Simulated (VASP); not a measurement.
All values below come from LDA (Ceperley-Alder, Perdew-Zunger), VASP's LDA PAW potentials (set 64) (plane waves; VASP).

The input files of a VASP run:

**INCAR**
```
ALGO = Normal
EDIFF = 1E-6
EDIFFG = -0.01
ENCUT = 520
IBRION = 2
ISIF = 3
ISMEAR = 0
LASPH = .TRUE.
LCHARG = .FALSE.
LMAXMIX = 4
LREAL = .FALSE.
LWAVE = .FALSE.
NELM = 100
NSW = 60
PREC = Accurate
SIGMA = 0.05
SYSTEM = TlBr
```

### POSCAR
```
TlBr
1.0
  3.9900000000   0.0000000000   0.0000000000
  0.0000000000   3.9900000000   0.0000000000
  0.0000000000   0.0000000000   3.9900000000
Tl Br
1 1
Cartesian
  0.0000000000   0.0000000000   0.0000000000
  1.9950000000   1.9950000000   1.9950000000
```

**KPOINTS**
```
Automatic mesh
0
Gamma
6 6 6
0 0 0
```

POTCAR, in this order: Tl_d Br (LDA.64 set). Program: vasp_std.

Q: What will the output report for the number of irreducible k-points (NKPTS), largest plane-wave count, number of space-group operations, FFT grid (NGX, NGY, NGZ)?

A: 
* **number of irreducible k-points (NKPTS)**: 20
* **largest plane-wave count**: 1743
* **number of space-group operations**: 48
* **FFT grid (NGX, NGY, NGZ)**: 30 × 30 × 30

The compound is TlBr in the CsCl type structure. This run relaxes it. Symmetry was kept, so distortions that lower it aren't found.
